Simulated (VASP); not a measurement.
VASP runs on BPt (space group P6/mmm) share one base input (PBE GGA, plane waves, VASP's PBE PAW potentials (set 64)) and change the settings named in each case.

File KPOINTS:
```
Automatic mesh
0
Gamma
4 4 4
0 0 0
```

### POSCAR
```
BPt
1.0
  5.3553380000   0.0000000000   0.0000000000
 -2.6776690000   4.6378590000   0.0000000000
  0.0000000000   0.0000000000   4.3212980000
Pt B
3 3
Cart
  2.6776690000   0.0000000000   0.0000000000
  1.3388345000   2.3189295000   0.0000000000
 -1.3388345000   2.3189295000   0.0000000000
  0.0000000000   0.0000000000   0.0000000000
 -0.0000026777   3.0919075460   2.1606490000
  2.6776716777   1.5459514540   2.1606490000
```

**INCAR**
```
EDIFF  =  1E-6   ! SCF stop (eV)
LWAVE  =  .False.
ALGO  =  Normal
NELM  =  100   ! most electronic steps
LASPH  =  .True.
LCHARG  =  .False.
PREC  =  Accurate
SYSTEM  =  BPt
ENCUT  =  400   ! plane-wave cut-off (eV)
GGA  =  PE   ! PBE
LMAXMIX  =  6
SIGMA  =  0.136
LREAL  =  .False.
ISMEAR  =  0
ISIF  =  2
```

POTCAR, in this order: Pt B (PBE.64 set). Program: vasp_std.

```
change                                                                                                                                                              E(σ→0) (eV/atom)  pressure (GPa)  −TS (eV)
------------------------------------------------------------------------------------------------------------------------------------------------------------------  ----------------  --------------  --------
base run                                                                                                                                                                     -5.1370          -23.84   -0.0252
GGA = PS                                                                                                                                                                     -5.6271          -28.32   -0.0260
GGA_COMPAT = .FALSE., LNONCOLLINEAR = .TRUE., LSORBIT = .TRUE., MAGMOM = 0.0 0.0 0.0 0.0 0.0 0.0 0.0 0.0 0.0 0.0 0.0 0.0 0.0 0.0 0.0 0.0 0.0 0.0, program vasp_ncl           -5.3033             ___       ___
KPOINTS 5×5×5 Γ-centred mesh                                                                                                                                                 -5.1342          -24.23   -0.0316
```

**Question.** Some entries are withheld; supply them.

**Answer.** 
- GGA_COMPAT = .FALSE., LNONCOLLINEAR = .TRUE., LSORBIT = .TRUE., MAGMOM = 0.0 0.0 0.0 0.0 0.0 0.0 0.0 0.0 0.0 0.0 0.0 0.0 0.0 0.0 0.0 0.0 0.0 0.0, program vasp_ncl, pressure (GPa): -23.80
- GGA_COMPAT = .FALSE., LNONCOLLINEAR = .TRUE., LSORBIT = .TRUE., MAGMOM = 0.0 0.0 0.0 0.0 0.0 0.0 0.0 0.0 0.0 0.0 0.0 0.0 0.0 0.0 0.0 0.0 0.0 0.0, program vasp_ncl, −TS (eV): -0.0262

Energies of different potentials or functionals have different zeros.  Unless said otherwise, spin-orbit coupling is left out, though it shifts the bands of the heavy elements here. At 400 eV the pressure can carry a Pulay error. The 4×4×4 mesh is not converged for the pressure and −TS: going to 5×5×5 moves both by more than spin-orbit coupling does, so their small shifts with the coupling are not settled here.

Left out are runs that ran out of time, are held back, or changed the cell or the kind of run, fixed moments of cells without a moment, rows past the twelfth, gaps on odd meshes, pressures of charged cells and columns that move by less than the noise.

The structure was generated: BPt was put into an ordered model structure, which need not be its known phase. The cell was not relaxed at this level.
